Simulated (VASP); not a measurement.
Data:

```yaml
crystal:
  lattice:
    - [0.00000, 1.91844, 1.91844]
    - [1.91844, 0.00000, 1.91844]
    - [1.91844, 1.91844, 0.00000]
  atoms:
    - { symbol: Pd, position: [0.00000, 0.00000, 0.00000] }
```

These are LDA (Ceperley-Alder, Perdew-Zunger), VASP's LDA PAW potentials (set 64) (plane waves; VASP 6.6.1) values and carry that method's errors. Run with 480 eV cut-off, 20×20×20 Γ-centred mesh, first-order Methfessel-Paxton smearing of 0.10 eV, potentials Pd.

Stress in GPa, positive for a compressed cell; the cube axes lie along x, y and z, and the ions stay on their sites.

| strain | σxx | σyy | σzz |
|---|---|---|---|
| none | 0.55 | 0.55 | 0.55 |
| εxx = +0.5 %, εyy = +0.5 % | -1.79 | -1.79 | -1.47 |
| εxx = -0.5 %, εyy = -0.5 % | 3.05 | 3.05 | 2.66 |
| εxx = +1.0 %, εyy = +1.0 % | -3.99 | -3.99 | -3.38 |
| εxx = -1.0 %, εyy = -1.0 % | 5.73 | 5.73 | 4.88 |
| εxx = +1.5 %, εyy = +1.5 % | -6.05 | -6.05 | -5.19 |
| εxx = -1.5 %, εyy = -1.5 % | 8.58 | 8.58 | 7.21 |
| εxx = +2.0 %, εyy = +2.0 % | -7.97 | -7.97 | -6.92 |
| εxx = -2.0 %, εyy = -2.0 % | 11.61 | 11.61 | 9.67 |

Question: Fit C11 and C12 to these rows, and predict the stress for εxx = +3.0 %, εyy = +3.0 %.

Answer: Least squares on Δσ_i = −C11 ε_i − C12 (ε_j + ε_k) over all components shown gives C11 = 281 GPa and C12 = 207 GPa, and so σxx, σyy, σzz = -14.10, -14.10, -11.87 GPa. The run gave -11.41, -11.41, -10.14 GPa; the difference holds the non-linear terms and numerical noise.

Left out are shears, moved atoms, failed runs and, from the fit, strains over 2.0 %.

The compound is Pd in the fcc structure.
